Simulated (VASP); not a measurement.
# Y3PbC (Pm-3m) in VASP: relaxation of cell and atoms with r2SCAN

Aim: the relaxation of cell and atoms of Y3PbC with r2SCAN.

All numbers are computed with VASP 6.6.1; they aren't measurements. Logs are shortened: lines on timing, memory, paths and dates and some standing lists are left out, and cuts for length are marked.

## 1. The cell of the first run

Symmetry: Pm-3m, No. 221, cubic system. The conventional cell has a = 4.910 Å, b = 4.910 Å, c = 4.910 Å, α = 90.00°, β = 90.00°, γ = 90.00°. Within 4.6 Å of Pb (site symmetry m-3m) lie 12 Y at 3.47 Å and 8 C at 4.25 Å. C (site symmetry m-3m) has 6 Y at 2.46 Å within 3.2 Å. Within 3.2 Å of Y (site symmetry 4/mmm) lie 2 C at 2.46 Å.

## 2. Relaxation of cell and atoms, r2SCAN

Contents of POSCAR:

```
Y3PbC
1.0
    4.9100000000      0.0000000000      0.0000000000
    0.0000000000      4.9100000000      0.0000000000
    0.0000000000      0.0000000000      4.9100000000
Pb C Y
1 1 3
Direct
    0.0000000000      0.0000000000      0.0000000000
    0.5000000000      0.5000000000      0.5000000000
    0.5000000000      0.5000000000      0.0000000000
    0.0000000000      0.5000000000      0.5000000000
    0.5000000000      0.0000000000      0.5000000000
```

Contents of INCAR.step1:

```
SYSTEM = Y3PbC
  ALGO = Normal
  EDIFF = 1E-4
  ENCUT = 600
  GGA = PE
  ISMEAR = 1
  LASPH = .TRUE.
  LCHARG = .FALSE.
  LREAL = .FALSE.
  LWAVE = .TRUE.
  NELM = 100
  PREC = Accurate
  SIGMA = 0.1
```

Contents of INCAR.step2:

```
SYSTEM = Y3PbC
  ALGO = Normal
  EDIFF = 1E-7
  EDIFFG = -0.03
  ENCUT = 600
  IBRION = 2
  ISIF = 3
  ISMEAR = 1
  ISTART = 1
  LASPH = .TRUE.
  LCHARG = .FALSE.
  LMIXTAU = .TRUE.
  LREAL = .FALSE.
  LWAVE = .FALSE.
  METAGGA = R2SCAN
  NELM = 100
  NSW = 80
  PREC = Accurate
  SIGMA = 0.1
```

Contents of KPOINTS:

```
k-points
0
G
  5 5 5
  0 0 0
```

Potentials or basis: VASP PAW PBE potentials, release 64 (Pb_d, C, Y_sv).

Started as:

```
> cat potpaw_PBE.64/Pb_d/POTCAR potpaw_PBE.64/C/POTCAR potpaw_PBE.64/Y_sv/POTCAR > POTCAR
> cp INCAR.step1 INCAR
> mpirun -np 1 vasp_std > vasp.out
> cp INCAR.step2 INCAR
> mpirun -np 1 vasp_std > vasp.out
```

OUTCAR:

```text
SYSTEM = Y3PbC
   EDIFF = 1E-7
   EDIFFG = -0.03
   ENCUT = 600
   IBRION = 2
   ISIF = 3
   ISMEAR = 1
   ISTART = 1
   LASPH = .TRUE.
   LREAL = .FALSE.
   METAGGA = R2SCAN
   NELM = 100
   NSW = 80
   PREC = Accurate

 ion  position               nearest neighbor table
   1  0.000  0.000  0.000-   3 3.47   4 3.47   5 3.47   4 3.47   5 3.47   3 3.47   4 3.47   4 3.47
                             3 3.47   5 3.47   5 3.47   3 3.47
   2  0.500  0.500  0.500-   3 2.46   4 2.46   5 2.46   3 2.46   5 2.46   4 2.46
   3  0.500  0.500  0.000-   2 2.46   2 2.46   4 3.47   5 3.47   1 3.47   4 3.47   5 3.47   1 3.47
                             5 3.47   5 3.47   1 3.47   4 3.47   4 3.47   1 3.47
   4  0.000  0.500  0.500-   2 2.46   2 2.46   3 3.47   5 3.47   1 3.47   3 3.47   1 3.47   5 3.47
                             1 3.47   1 3.47   3 3.47   5 3.47   3 3.47   5 3.47
   5  0.500  0.000  0.500-   2 2.46   2 2.46   3 3.47   4 3.47   1 3.47   3 3.47   1 3.47   3 3.47
                             4 3.47   3 3.47   1 3.47   4 3.47   1 3.47   4 3.47

  LATTYP: Found a simple cubic cell.
 ALAT       =     4.9100000000

  Lattice vectors:

 A1 = (   4.9100000000,   0.0000000000,   0.0000000000)
 A2 = (   0.0000000000,   4.9100000000,   0.0000000000)
 A3 = (   0.0000000000,   0.0000000000,   4.9100000000)

Analysis of symmetry for initial positions (statically):
=====================================================================
 Subroutine PRICEL returns:
 Original cell was already a primitive cell.

 Routine SETGRP: Setting up the symmetry group for a
 simple cubic supercell.

 Subroutine GETGRP returns: Found 48 space group operations
 (whereof 48 operations were pure point group operations)
 out of a pool of 48 trial point group operations.

The static configuration has the point symmetry O_h .

Analysis of symmetry for dynamics (positions and initial velocities):
=====================================================================
 Subroutine PRICEL returns:
 Original cell was already a primitive cell.

 Routine SETGRP: Setting up the symmetry group for a
 simple cubic supercell.

 Subroutine GETGRP returns: Found 48 space group operations
 (whereof 48 operations were pure point group operations)
 out of a pool of 48 trial point group operations.

The dynamic configuration has the point symmetry O_h .

 Subroutine INISYM returns: Found 48 space group operations
 (whereof 48 operations are pure point group operations),
 and found     1 'primitive' translations

----------------------------------------------------------------------------------------

                                     Primitive cell

  volume of cell :     118.3708

  direct lattice vectors                    reciprocal lattice vectors
     4.910000000  0.000000000  0.000000000     0.203665988  0.000000000  0.000000000
     0.000000000  4.910000000  0.000000000     0.000000000  0.203665988  0.000000000
     0.000000000  0.000000000  4.910000000     0.000000000  0.000000000  0.203665988

  length of vectors
     4.910000000  4.910000000  4.910000000     0.203665988  0.203665988  0.203665988

  position of ions in fractional coordinates (direct lattice)
     0.000000000  0.000000000  0.000000000
     0.500000000  0.500000000  0.500000000
     0.500000000  0.500000000  0.000000000
     0.000000000  0.500000000  0.500000000
     0.500000000  0.000000000  0.500000000

  ion indices of the primitive-cell ions
   primitive index   ion index
                 1           1
                 2           2
                 3           3
                 4           4
                 5           5

----------------------------------------------------------------------------------------

 KPOINTS: k-points

Automatic generation of k-mesh.
 Grid dimensions read from file:
 generate k-points for:    5    5    5

 Generating k-lattice:

  Cartesian coordinates                     Fractional coordinates (reciprocal lattice)
     0.040733198  0.000000000  0.000000000     0.200000000  0.000000000  0.000000000
     0.000000000  0.040733198  0.000000000     0.000000000  0.200000000  0.000000000
     0.000000000  0.000000000  0.040733198     0.000000000  0.000000000  0.200000000

  Length of vectors
     0.040733198  0.040733198  0.040733198

  Shift w.r.t. Gamma in fractional coordinates (k-lattice)
     0.000000000  0.000000000  0.000000000

 Subroutine IBZKPT returns following result:
 ===========================================

 Found     10 irreducible k-points:

 Following reciprocal coordinates:
            Coordinates               Weight
  0.000000  0.000000  0.000000      1.000000
  0.200000  0.000000  0.000000      6.000000
  0.400000  0.000000  0.000000      6.000000
  0.200000  0.200000  0.000000     12.000000
  0.400000  0.200000  0.000000     24.000000
  0.400000  0.400000  0.000000     12.000000
  0.200000  0.200000  0.200000      8.000000
  0.400000  0.200000  0.200000     24.000000
  0.400000  0.400000  0.200000     24.000000
  0.400000  0.400000  0.400000      8.000000
   k-points           NKPTS =     10   k-points in BZ     NKDIM =     10   number of bands    NBANDS=     30
   number of dos      NEDOS =    301   number of ions     NIONS =      5
   total plane-waves  NPLWV =  64000
   dimension x,y,z NGX =    40 NGY =   40 NGZ =   40
   dimension x,y,z NGXF=    80 NGYF=   80 NGZF=   80
   ions per type =               1   1   3
   NGX,Y,Z   is equivalent  to a cutoff of  13.54, 13.54, 13.54 a.u.
   NGXF,Y,Z  is equivalent  to a cutoff of  27.09, 27.09, 27.09 a.u.
 SYSTEM =  Y3PbC
   PREC   = accura    normal or accurate (medium, high low for compatibility)
   ISTART =      1    job   : 0-new  1-cont  2-samecut
   ICHARG =      0    charge: 1-file 2-atom 10-const
   ISPIN  =      1    spin polarized calculation?
   LNONCOLLINEAR =      F non collinear calculations
   LSORBIT =      F    spin-orbit coupling
   LASPH  =      T    aspherical Exc in radial PAW
   ENCUT  =  600.0 eV  44.10 Ry    6.64 a.u.   9.81  9.81  9.81*2*pi/ulx,y,z
   NELM   =    100;   NELMIN=  2; NELMDL=  0     # of ELM steps
   EDIFF  = 0.1E-06   stopping-criterion for ELM
   LREAL  =      F    real-space projection
   EDIFFG = -.3E-01   stopping-criterion for IOM
   NSW    =     80    number of steps for IOM
   IBRION =      2    ionic relax: 0-MD 1-quasi-New 2-CG
   NFREE  =      1    steps in history (QN), initial steepest desc. (CG)
   ISIF   =      3    stress and relaxation
   ISYM   =      2    0-nonsym 1-usesym 2-fastsym
   POTIM  = 0.5000    time-step for ionic-motion
   TEBEG  =    0.0;   TEEND  =   0.0 temperature during run
   PSTRESS=    0.0 pullay stress
   NELECT =      51.0000    total number of electrons
   NUPDOWN=      -1.0000    fix difference up-down
   EMIN   =  10.00;   EMAX   =-10.00  energy-range for DOS
   EFERMI =   0.00;   METHOD = LEGACY
   ISMEAR =     1;   SIGMA  =   0.10  broadening in eV -4-tet -1-fermi 0-gaus
   EFERMI_NEDOS =   21; number of points for ismear=-14 and -15
   IALGO  =     38    algorithm
   IMIX   =      4    mixing-type and parameters
     AMIX     =   0.40;   BMIX     =  1.00
     AMIX_MAG =   1.60;   BMIX_MAG =  1.00
  volume/ion in A,a.u.               =      23.67       159.76
  Fermi-wavevector in a.u.,A,eV,Ry     =   1.236469  2.336588 20.801359  1.528857
  Thomas-Fermi vector in A             =   2.371077
   LORBIT       =      0    0 simple, 1 ext, 2 COOP (PROOUT), +10 PAW based schemes
   METAGGA = R2SCAN    functional components
   LHFCALC =     F    Hartree Fock is set to
   AEXX    =    0.0000 exact exchange contribution
   IVDW    =     0    specifies the selected vdW correction
   LEPSILON=     F    determine dielectric tensor
   LRPA    =     F    only Hartree local field effects (RPA)
 conjugate gradient relaxation of ions
 non-spin polarized calculation
 Methfessel and Paxton  Order N= 1 SIGMA  =   0.10
  energy-cutoff  :      600.00
  volume of cell :      118.37
 maximum number of plane-waves:      3975
 NGX is ok and might be reduce to    40
   NGX = 19   NGY = 19   NGZ = 19

 number of electron      50.9999992 magnetization

 Free energy of the ion-electron system (eV)
  ---------------------------------------------------
  ext. energy  EPLUGINS =         0.00000000
  ---------------------------------------------------
  free energy    TOTEN  =      -130.77081354 eV

  energy without entropy =     -130.76796127  energy(sigma->0) =     -130.76986278

 E-fermi :   5.4532     XC(G=0): -10.9745

 val. band max:        5.4187363913   @ k =   0.2000   0.0000   0.0000
 cond. band min:       5.4554833779   @ k =   0.2000   0.2000   0.2000
 fundamental gap:      0.0367469865
 Fermi energy:         5.4532417925

 k-point     1 :       0.0000    0.0000    0.0000
  band No.  band energies     occupation
      1     -38.9378      2.00000
      2     -38.8304      2.00000
      3     -38.8304      2.00000
      4     -18.5630      2.00000
      5     -18.5630      2.00000
      6     -18.5630      2.00000
[... 22 lines left out ...]
     29       5.7595     -0.00013
     30       5.7595     -0.00013

 k-point     2 :       0.2000    0.0000    0.0000
  band No.  band energies     occupation
      1     -38.9288      2.00000
      2     -38.8394      2.00000
      3     -38.8303      2.00000
      4     -18.5349      2.00000
      5     -18.5349      2.00000
      6     -18.5270      2.00000
[... 22 lines left out ...]
     29       6.6448     -0.00000
     30       6.6448     -0.00000

 k-point     3 :       0.4000    0.0000    0.0000
  band No.  band energies     occupation
      1     -38.9078      2.00000
      2     -38.8603      2.00000
      3     -38.8302      2.00000
      4     -18.4746      2.00000
      5     -18.4746      2.00000
      6     -18.4391      2.00000
[... 220 lines left out ...]
     29       6.9443     -0.00000
     30       7.1568     -0.00000

 k-point    10 :       0.4000    0.4000    0.4000
  band No.  band energies     occupation
      1     -38.8724      2.00000
      2     -38.8621      2.00000
      3     -38.8621      2.00000
      4     -18.7255      2.00000
      5     -18.5577      2.00000
      6     -18.5525      2.00000
[... 22 lines left out ...]
     29       6.9332     -0.00000
     30       6.9332     -0.00000

------------------------ aborting loop because EDIFF is reached ----------------------------------------

  FORCE on cell =-STRESS in cart. coord.  units (eV):
  Direction    XX          YY          ZZ          XY          YZ          ZX
  --------------------------------------------------------------------------------------
  -------------------------------------------------------------------------------------
  Total       -0.0235823     -0.0235823     -0.0235823      0.0000000     -0.0000000      0.0000000
  in kB       -0.3191920     -0.3191920     -0.3191920      0.0000000     -0.0000000      0.0000000
  external PRESSURE =      -0.3191920 kB  Pullay stress =       0.0000000 kB

 VOLUME and BASIS-vectors are now :
 -----------------------------------------------------------------------------
  energy-cutoff  :      600.00
  volume of cell :      118.37
      direct lattice vectors                 reciprocal lattice vectors
     4.910000000  0.000000000  0.000000000     0.203665988  0.000000000  0.000000000
     0.000000000  4.910000000  0.000000000     0.000000000  0.203665988  0.000000000
     0.000000000  0.000000000  4.910000000     0.000000000  0.000000000  0.203665988

 POSITION                                       TOTAL-FORCE (eV/Angst)
 -----------------------------------------------------------------------------------
      0.00000      0.00000      0.00000         0.000000      0.000000      0.000000
      2.45500      2.45500      2.45500         0.000000      0.000000      0.000000
      2.45500      2.45500      0.00000         0.000000      0.000000      0.000000
      0.00000      2.45500      2.45500         0.000000      0.000000      0.000000
      2.45500      0.00000      2.45500         0.000000      0.000000      0.000000
 -----------------------------------------------------------------------------------
    total drift:                               -0.000000     -0.000000     -0.000000

  FREE ENERGIE OF THE ION-ELECTRON SYSTEM (eV)
  ---------------------------------------------------
  free  energy   TOTEN  =      -130.7708135391 eV

  energy  without entropy=     -130.7679612685  energy(sigma->0) =     -130.76986278

 reached required accuracy - stopping structural energy minimisation
```

Wall time 5.6 min (1 thread of Intel Xeon 8259CL, shared host); peak memory 0.3 GiB.

Results:

```yaml
Free_energy: -130.7708 eV
Pressure_after_relaxing: 0.0 GPa
Band_gap_on_the_k_mesh: zero (an odd number of electrons rules out a gap without spin polarisation)
```

Final structure:
```xyz
5
Lattice="4.9100 0.0000 0.0000 0.0000 4.9100 0.0000 0.0000 0.0000 4.9100" Properties=species:S:1:pos:R:3 pbc="T T T"
Pb    0.0000    0.0000    0.0000
C     2.4550    2.4550    2.4550
Y     2.4550    2.4550    0.0000
Y     0.0000    2.4550    2.4550
Y     2.4550    0.0000    2.4550
```

Levels at points of the mesh, in eV from the Fermi level:
| k point | band 22 | band 23 | band 24 | band 25 | band 26 | band 27 | band 28 | band 29 |
| --- | --- | --- | --- | --- | --- | --- | --- | --- |
| (0.00, 0.00, 0.00) | -1.52 | -1.18 | -1.18 | -0.61 | -0.61 | -0.61 | 0.31 | 0.31 |

Caveat: the relaxation stopped at its first step, so nothing moved; the PAW data sets were made with another functional, which shifts forces and pressure a little; spin-orbit coupling is left out, which moves the levels of the heavy elements.
